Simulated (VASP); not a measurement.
# AlTlS2 (P4/mmm) in VASP: settings compared

Aim: see how the results for AlTlS2 move with the level of theory and the settings. Levels: r2SCAN, HSE06. Tasks: single point.

Program: VASP 6.6.1. These are calculated values, not measurements. Logs are shortened: lines on timing, memory, paths and dates and some standing lists are left out, and cuts for length are marked.

**1. The cell of the first run**

It takes space group P4/mmm (No. 123, tetragonal). Conventional cell: a = 4.005 Å, b = 4.005 Å, c = 5.329 Å, α = 90.00°, β = 90.00°, γ = 90.00°. Within 3.5 Å of Tl (site symmetry 4/mmm) lie 6 S at 2.66 to 2.83 Å. S (site symmetry 4/mmm) has 2 Tl at 2.66 Å and 4 Al at 2.83 Å within 3.5 Å. S (site symmetry 4/mmm) has 2 Al at 2.66 Å and 4 Tl at 2.83 Å within 3.5 Å. Al (site symmetry 4/mmm) has 6 S at 2.66 to 2.83 Å within 3.5 Å.

**2. Single point, r2SCAN**

Contents of POSCAR:

```
AlTlS2
1.0
    4.0045938007      0.0000000000      0.0000000000
    0.0000000000      4.0045938007      0.0000000000
    0.0000000000      0.0000000000      5.3291993313
Tl S Al
1 2 1
Direct
    0.0000000000      0.0000000000      0.0000000000
    0.0000000000      0.0000000000      0.5000000000
    0.5000000000      0.5000000000      0.0000000000
    0.5000000000      0.5000000000      0.5000000000
```

Contents of INCAR.step1:

```
SYSTEM = AlTlS2
ALGO = Normal ; EDIFF = 1E-4
ENCUT = 520 ; GGA = PE
ISMEAR = -1 ; LASPH = .TRUE.
LCHARG = .FALSE. ; LREAL = .FALSE.
LWAVE = .TRUE. ; NBANDS = 22
NELM = 60 ; PREC = Accurate
SIGMA = 0.02
```

Contents of INCAR.step2:

```
SYSTEM = AlTlS2
ALGO = Normal ; EDIFF = 1E-7
ENCUT = 520 ; ISIF = 2
ISMEAR = -1 ; ISTART = 1
LASPH = .TRUE. ; LCHARG = .FALSE.
LMIXTAU = .TRUE. ; LREAL = .FALSE.
LWAVE = .FALSE. ; METAGGA = R2SCAN
NBANDS = 22 ; NELM = 60
PREC = Accurate ; SIGMA = 0.02
```

Contents of KPOINTS:

```
k-points
0
G
  8 8 1
  0 0 0
```

Potentials or basis: VASP PAW PBE potentials, release 64 (Tl_d, S, Al).

Command:

```bash
$ cat potpaw_PBE.64/Tl_d/POTCAR potpaw_PBE.64/S/POTCAR potpaw_PBE.64/Al/POTCAR > POTCAR
$ cp INCAR.step1 INCAR
$ mpirun -np 1 vasp_std > vasp.out
$ cp INCAR.step2 INCAR
$ mpirun -np 1 vasp_std > vasp.out
```

OUTCAR:

```text
SYSTEM = AlTlS2
   EDIFF = 1E-7
   ENCUT = 520
   ISIF = 2
   ISMEAR = -1
   ISTART = 1
   LASPH = .TRUE.
   LREAL = .FALSE.
   METAGGA = R2SCAN
   NELM = 60
   PREC = Accurate

 ion  position               nearest neighbor table
   1  0.000  0.000  0.000-   2 2.66   2 2.66   3 2.83   3 2.83   3 2.83   3 2.83
   2  0.000  0.000  0.500-   1 2.66   1 2.66   4 2.83   4 2.83   4 2.83   4 2.83
   3  0.500  0.500  0.000-   4 2.66   4 2.66   1 2.83   1 2.83   1 2.83   1 2.83
   4  0.500  0.500  0.500-   3 2.66   3 2.66   2 2.83   2 2.83   2 2.83   2 2.83

  LATTYP: Found a simple tetragonal cell.
 ALAT       =     4.0045938007
 C/A-ratio  =     1.3307715081

  Lattice vectors:

 A1 = (   4.0045938007,   0.0000000000,   0.0000000000)
 A2 = (   0.0000000000,   4.0045938007,   0.0000000000)
 A3 = (   0.0000000000,   0.0000000000,   5.3291993313)

Analysis of symmetry for initial positions (statically):
=====================================================================
 Subroutine PRICEL returns:
 Original cell was already a primitive cell.

 Routine SETGRP: Setting up the symmetry group for a
 simple tetragonal supercell.

 Subroutine GETGRP returns: Found 16 space group operations
 (whereof 16 operations were pure point group operations)
 out of a pool of 16 trial point group operations.

The static configuration has the point symmetry D_4h.

Analysis of symmetry for dynamics (positions and initial velocities):
=====================================================================
 Subroutine PRICEL returns:
 Original cell was already a primitive cell.

 Routine SETGRP: Setting up the symmetry group for a
 simple tetragonal supercell.

 Subroutine GETGRP returns: Found 16 space group operations
 (whereof 16 operations were pure point group operations)
 out of a pool of 16 trial point group operations.

The dynamic configuration has the point symmetry D_4h.

 Subroutine INISYM returns: Found 16 space group operations
 (whereof 16 operations are pure point group operations),
 and found     1 'primitive' translations

----------------------------------------------------------------------------------------

                                     Primitive cell

  volume of cell :      85.4632

  direct lattice vectors                    reciprocal lattice vectors
     4.004593801  0.000000000  0.000000000     0.249713217  0.000000000  0.000000000
     0.000000000  4.004593801  0.000000000     0.000000000  0.249713217  0.000000000
     0.000000000  0.000000000  5.329199331     0.000000000  0.000000000  0.187645449

  length of vectors
     4.004593801  4.004593801  5.329199331     0.249713217  0.249713217  0.187645449

  position of ions in fractional coordinates (direct lattice)
     0.000000000  0.000000000  0.000000000
     0.000000000  0.000000000  0.500000000
     0.500000000  0.500000000  0.000000000
     0.500000000  0.500000000  0.500000000

  ion indices of the primitive-cell ions
   primitive index   ion index
                 1           1
                 2           2
                 3           3
                 4           4

----------------------------------------------------------------------------------------

 KPOINTS: k-points

Automatic generation of k-mesh.
 Grid dimensions read from file:
 generate k-points for:    8    8    1

 Generating k-lattice:

  Cartesian coordinates                     Fractional coordinates (reciprocal lattice)
     0.031214152  0.000000000  0.000000000     0.125000000  0.000000000  0.000000000
     0.000000000  0.031214152  0.000000000     0.000000000  0.125000000  0.000000000
     0.000000000  0.000000000  0.187645449     0.000000000  0.000000000  1.000000000

  Length of vectors
     0.031214152  0.031214152  0.187645449

  Shift w.r.t. Gamma in fractional coordinates (k-lattice)
     0.000000000  0.000000000  0.000000000

 Subroutine IBZKPT returns following result:
 ===========================================

 Found     15 irreducible k-points:

 Following reciprocal coordinates:
            Coordinates               Weight
  0.000000  0.000000  0.000000      1.000000
  0.125000  0.000000  0.000000      4.000000
  0.250000  0.000000  0.000000      4.000000
  0.375000  0.000000  0.000000      4.000000
  0.500000  0.000000  0.000000      2.000000
  0.125000  0.125000  0.000000      4.000000
  0.250000  0.125000  0.000000      8.000000
  0.375000  0.125000  0.000000      8.000000
  0.500000  0.125000  0.000000      4.000000
  0.250000  0.250000  0.000000      4.000000
  0.375000  0.250000  0.000000      8.000000
  0.500000  0.250000  0.000000      4.000000
  0.375000  0.375000  0.000000      4.000000
  0.500000  0.375000  0.000000      4.000000
  0.500000  0.500000  0.000000      1.000000
   k-points           NKPTS =     15   k-points in BZ     NKDIM =     15   number of bands    NBANDS=     22
   number of dos      NEDOS =    301   number of ions     NIONS =      4
   total plane-waves  NPLWV =  36000
   dimension x,y,z NGX =    30 NGY =   30 NGZ =   40
   dimension x,y,z NGXF=    60 NGYF=   60 NGZF=   80
   ions per type =               1   2   1
   NGX,Y,Z   is equivalent  to a cutoff of  12.45, 12.45, 12.48 a.u.
   NGXF,Y,Z  is equivalent  to a cutoff of  24.91, 24.91, 24.96 a.u.
 SYSTEM =  AlTlS2
   PREC   = accura    normal or accurate (medium, high low for compatibility)
   ISTART =      1    job   : 0-new  1-cont  2-samecut
   ICHARG =      0    charge: 1-file 2-atom 10-const
   ISPIN  =      1    spin polarized calculation?
   LNONCOLLINEAR =      F non collinear calculations
   LSORBIT =      F    spin-orbit coupling
   LASPH  =      T    aspherical Exc in radial PAW
   ENCUT  =  520.0 eV  38.22 Ry    6.18 a.u.   7.45  7.45  9.91*2*pi/ulx,y,z
   NELM   =     60;   NELMIN=  2; NELMDL=  0     # of ELM steps
   EDIFF  = 0.1E-06   stopping-criterion for ELM
   LREAL  =      F    real-space projection
   EDIFFG = 0.1E-05   stopping-criterion for IOM
   NSW    =      0    number of steps for IOM
   IBRION =     -1    ionic relax: 0-MD 1-quasi-New 2-CG
   NFREE  =      0    steps in history (QN), initial steepest desc. (CG)
   ISIF   =      2    stress and relaxation
   ISYM   =      2    0-nonsym 1-usesym 2-fastsym
   POTIM  = 0.5000    time-step for ionic-motion
   TEBEG  =    0.0;   TEEND  =   0.0 temperature during run
   PSTRESS=    0.0 pullay stress
   NELECT =      28.0000    total number of electrons
   NUPDOWN=      -1.0000    fix difference up-down
   EMIN   =  10.00;   EMAX   =-10.00  energy-range for DOS
   EFERMI =   0.00;   METHOD = LEGACY
   ISMEAR =    -1;   SIGMA  =   0.02  broadening in eV -4-tet -1-fermi 0-gaus
   EFERMI_NEDOS =   21; number of points for ismear=-14 and -15
   IALGO  =     38    algorithm
   IMIX   =      4    mixing-type and parameters
     AMIX     =   0.40;   BMIX     =  1.00
     AMIX_MAG =   1.60;   BMIX_MAG =  1.00
  volume/ion in A,a.u.               =      21.37       144.18
  Fermi-wavevector in a.u.,A,eV,Ry     =   1.128586  2.132718 17.329818  1.273706
  Thomas-Fermi vector in A             =   2.265276
   LORBIT       =      0    0 simple, 1 ext, 2 COOP (PROOUT), +10 PAW based schemes
   METAGGA = R2SCAN    functional components
   LHFCALC =     F    Hartree Fock is set to
   AEXX    =    0.0000 exact exchange contribution
   IVDW    =     0    specifies the selected vdW correction
   LEPSILON=     F    determine dielectric tensor
   LRPA    =     F    only Hartree local field effects (RPA)
 non-spin polarized calculation
  energy-cutoff  :      520.00
  volume of cell :       85.46
 maximum number of plane-waves:      2347
 NGX is ok and might be reduce to    30
   NGX = 15   NGY = 15   NGZ = 19

 number of electron      28.0000012 magnetization

 Free energy of the ion-electron system (eV)
  ---------------------------------------------------
  ext. energy  EPLUGINS =         0.00000000
  ---------------------------------------------------
  free energy    TOTEN  =       -79.11216630 eV

  energy without entropy =      -79.11123842  energy(sigma->0) =      -79.11170236

 E-fermi :   5.6611     XC(G=0): -10.4968

 val. band max:        5.5983048111   @ k =   0.2500   0.2500   0.0000
 cond. band min:       5.7277763505   @ k =   0.1250   0.1250   0.0000
 fundamental gap:      0.1294715394
 Fermi energy:         5.6610881370

 k-point     1 :       0.0000    0.0000    0.0000
  band No.  band energies     occupation
      1      -8.9491      2.00000
      2      -7.9652      2.00000
      3      -5.5226      2.00000
      4      -5.4282      2.00000
      5      -5.2842      2.00000
      6      -5.2842      2.00000
[... 14 lines left out ...]
     21      13.8044      0.00000
     22      14.3009      0.00000

 k-point     2 :       0.1250    0.0000    0.0000
  band No.  band energies     occupation
      1      -8.8657      2.00000
      2      -7.9346      2.00000
      3      -5.5081      2.00000
      4      -5.4578      2.00000
      5      -5.2985      2.00000
      6      -5.2828      2.00000
[... 14 lines left out ...]
     21      13.6551      0.00000
     22      14.0049      0.00000

 k-point     3 :       0.2500    0.0000    0.0000
  band No.  band energies     occupation
      1      -8.6411      2.00000
      2      -7.8631      2.00000
      3      -5.5275      2.00000
      4      -5.4793      2.00000
      5      -5.3323      2.00000
      6      -5.2794      2.00000
[... 14 lines left out ...]
     21      13.3200      0.00000
     22      13.4322      0.00000
[... 251 lines left out ...]
 k-point    14 :       0.5000    0.3750    0.0000
  band No.  band energies     occupation
      1      -8.0854      2.00000
      2      -8.0357      2.00000
      3      -5.3468      2.00000
      4      -5.3317      2.00000
      5      -5.2852      2.00000
      6      -4.8120      2.00000
[... 14 lines left out ...]
     21      14.0117      0.00000
     22      14.6719      0.00000

 k-point    15 :       0.5000    0.5000    0.0000
  band No.  band energies     occupation
      1      -8.1258      2.00000
      2      -8.0021      2.00000
      3      -5.3413      2.00000
      4      -5.3413      2.00000
      5      -5.2592      2.00000
      6      -4.7664      2.00000
[... 14 lines left out ...]
     21      14.3096      0.00000
     22      14.7404      0.00000

------------------------ aborting loop because EDIFF is reached ----------------------------------------

  FORCE on cell =-STRESS in cart. coord.  units (eV):
  Direction    XX          YY          ZZ          XY          YZ          ZX
  --------------------------------------------------------------------------------------
  -------------------------------------------------------------------------------------
  Total       -2.9664202     -2.9664202     -0.6648966      0.0000000      0.0000000     -0.0000000
  in kB      -55.6114670    -55.6114670    -12.4648140      0.0000000      0.0000000     -0.0000000
  external PRESSURE =     -41.2292493 kB  Pullay stress =       0.0000000 kB

 VOLUME and BASIS-vectors are now :
 -----------------------------------------------------------------------------
  energy-cutoff  :      520.00
  volume of cell :       85.46
      direct lattice vectors                 reciprocal lattice vectors
     4.004593801  0.000000000  0.000000000     0.249713217  0.000000000  0.000000000
     0.000000000  4.004593801  0.000000000     0.000000000  0.249713217  0.000000000
     0.000000000  0.000000000  5.329199331     0.000000000  0.000000000  0.187645449

 POSITION                                       TOTAL-FORCE (eV/Angst)
 -----------------------------------------------------------------------------------
      0.00000      0.00000      0.00000         0.000000      0.000000      0.000000
      0.00000      0.00000      2.66460         0.000000      0.000000      0.000000
      2.00230      2.00230      0.00000         0.000000      0.000000      0.000000
      2.00230      2.00230      2.66460         0.000000      0.000000      0.000000
 -----------------------------------------------------------------------------------
    total drift:                               -0.000000      0.000000      0.000000

  FREE ENERGIE OF THE ION-ELECTRON SYSTEM (eV)
  ---------------------------------------------------
  free  energy   TOTEN  =       -79.1121663038 eV

  energy  without entropy=      -79.1112384178  energy(sigma->0) =      -79.11170236
```

It took 50 s on 1 thread of AMD EPYC 9R45 (Zen 5), shared host; peak memory 0.17 GiB.

What came out:

- Free energy: -79.1122 eV
- Pressure: -4.1 GPa
- Band gap on the k mesh: zero (bands 14 and 15 overlap by 3.30 eV)

Stress tensor (GPa, compression positive):
```
-5.56  0.00  0.00
 0.00 -5.56  0.00
 0.00  0.00 -1.25
```

Caveat: the k points lie up to 1.18 Å⁻¹ apart, too coarse for converged energies and pressures of a metal; the PAW data sets were made with another functional, which shifts forces and pressure a little; spin-orbit coupling is left out, which moves the levels of the heavy elements.

**3. Single point, r2SCAN**

POSCAR is that of step 2.

Contents of INCAR.step1:

```
PREC = Accurate
ENCUT = 520
ISMEAR = -1
SIGMA = 0.02
LREAL = F
LASPH = T
NELM = 60
NBANDS = 22
GGA = PE
ALGO = Normal
EDIFF = 1E-4
LWAVE = T
LCHARG = F
```

Contents of INCAR.step2:

```
PREC = Accurate
ENCUT = 520
EDIFF = 1E-6
ISMEAR = -1
SIGMA = 0.02
LREAL = F
LASPH = T
NELM = 60
ALGO = Normal
ISIF = 2
LWAVE = F
LCHARG = F
METAGGA = R2SCAN
LMIXTAU = T
NBANDS = 22
ISTART = 1
```

Contents of KPOINTS:

```
regular mesh
0
Gamma
  4 4 4
```

Potentials or basis: VASP PAW PBE potentials, release 64 (Tl_d, S, Al).

Command:

```bash
$ cat potpaw_PBE.64/Tl_d/POTCAR potpaw_PBE.64/S/POTCAR potpaw_PBE.64/Al/POTCAR > POTCAR
$ cp INCAR.step1 INCAR
$ mpirun -np 1 vasp_std > vasp.out
$ cp INCAR.step2 INCAR
$ mpirun -np 1 vasp_std > vasp.out
```

Wall time 52 s (1 thread of AMD EPYC 9R45 (Zen 5), shared host); peak memory 0.18 GiB.

Results (log left out):

| Property | Result |
| --- | --- |
| Free energy | -77.1280 eV |
| Pressure | -0.4 GPa |
| Band gap on the k mesh | zero (bands 14 and 15 overlap by 4.13 eV) |

Stress tensor (GPa, compression positive):
```
-0.83  0.00  0.00
 0.00 -0.83  0.00
 0.00  0.00  0.33
```

Levels at points of the mesh, in eV from the Fermi level:
```tsv
k point	band 10	band 11	band 12	band 13	band 14	band 15	band 16	band 17	band 18	band 19
(0.00, 0.00, 0.00)	-4.33	-4.31	-3.11	-2.57	-2.57	-2.33	3.28	6.55	6.55	6.55
(0.50, 0.00, 0.00)	-4.90	-4.64	-3.25	-2.14	0.37	0.82	2.58	3.14	3.24	4.52
(0.50, 0.50, 0.00)	-4.53	-4.51	-4.49	-3.80	-3.80	-3.00	3.74	3.74	6.91	6.91
(0.00, 0.00, 0.50)	-3.55	-3.55	-3.40	-3.40	0.02	0.14	3.69	3.72	4.75	5.71
(0.50, 0.00, 0.50)	-3.01	-2.98	-2.03	-1.75	1.08	1.54	2.29	2.48	3.12	3.30
(0.50, 0.50, 0.50)	-5.24	-5.24	-5.11	-5.11	0.51	0.66	3.44	4.78	5.45	5.45
```

Caveat: the k points lie up to 0.39 Å⁻¹ apart, too coarse for converged energies and pressures of a metal; the PAW data sets were made with another functional, which shifts forces and pressure a little; spin-orbit coupling is left out, which moves the levels of the heavy elements.

**4. Single point, r2SCAN**

POSCAR is that of step 3.

Contents of INCAR.step1:

```
SYSTEM = AlTlS2
  ALGO = Normal
  EDIFF = 1E-4
  ENCUT = 520
  GGA = PE
  ISMEAR = 1
  LASPH = .True.
  LCHARG = .False.
  LREAL = .False.
  LWAVE = .True.
  NBANDS = 22
  NELM = 80
  PREC = Accurate
  SIGMA = 0.2
```

Contents of INCAR.step2:

```
SYSTEM = AlTlS2
  ALGO = Normal
  EDIFF = 1E-6
  ENCUT = 520
  ISIF = 2
  ISMEAR = 1
  ISTART = 1
  LASPH = .True.
  LCHARG = .False.
  LMIXTAU = .True.
  LREAL = .False.
  LWAVE = .False.
  METAGGA = R2SCAN
  NBANDS = 22
  NELM = 80
  PREC = Accurate
  SIGMA = 0.2
```

Contents of KPOINTS:

```
k-points
0
Gamma
  4 4 4
  0 0 0
```

Command:

```bash
$ cat potpaw_PBE.64/Tl_d/POTCAR potpaw_PBE.64/S/POTCAR potpaw_PBE.64/Al/POTCAR > POTCAR
$ cp INCAR.step1 INCAR
$ mpirun -np 1 vasp_std > vasp.out
$ cp INCAR.step2 INCAR
$ mpirun -np 1 vasp_std > vasp.out
```

Run time: 53 s. Hardware: 1 thread of AMD EPYC 9R45 (Zen 5), shared host; peak memory 0.18 GiB.

It converged, with:

| Property | Result |
| --- | --- |
| Free energy | -77.1275 eV |
| Pressure | -0.4 GPa |
| Band gap on the k mesh | zero (bands 14 and 15 overlap by 4.12 eV) |

Stress tensor (GPa, compression positive):
```
-0.89  0.00  0.00
 0.00 -0.89  0.00
 0.00  0.00  0.69
```

Levels at points of the mesh, in eV from the Fermi level:
| k point | band 11 | band 12 | band 13 | band 14 | band 15 | band 16 | band 17 | band 18 |
| --- | --- | --- | --- | --- | --- | --- | --- | --- |
| (0.00, 0.00, 0.00) | -4.34 | -3.13 | -2.59 | -2.59 | -2.34 | 3.27 | 6.53 | 6.53 |
| (0.50, 0.00, 0.00) | -4.66 | -3.26 | -2.17 | 0.35 | 0.80 | 2.57 | 3.13 | 3.22 |
| (0.50, 0.50, 0.00) | -4.54 | -4.51 | -3.82 | -3.82 | -3.01 | 3.71 | 3.71 | 6.90 |
| (0.00, 0.00, 0.50) | -3.56 | -3.43 | -3.43 | -0.01 | 0.13 | 3.68 | 3.70 | 4.73 |
| (0.50, 0.00, 0.50) | -2.99 | -2.06 | -1.78 | 1.07 | 1.52 | 2.28 | 2.45 | 3.09 |
| (0.50, 0.50, 0.50) | -5.25 | -5.14 | -5.14 | 0.49 | 0.64 | 3.43 | 4.76 | 5.43 |

Caveat: the k points lie up to 0.39 Å⁻¹ apart, too coarse for converged energies and pressures of a metal; the PAW data sets were made with another functional, which shifts forces and pressure a little; spin-orbit coupling is left out, which moves the levels of the heavy elements.

(Part 1 of 2 ends here.)

The gap in the log of VASP goes by the Fermi energy; the results here count the filled bands.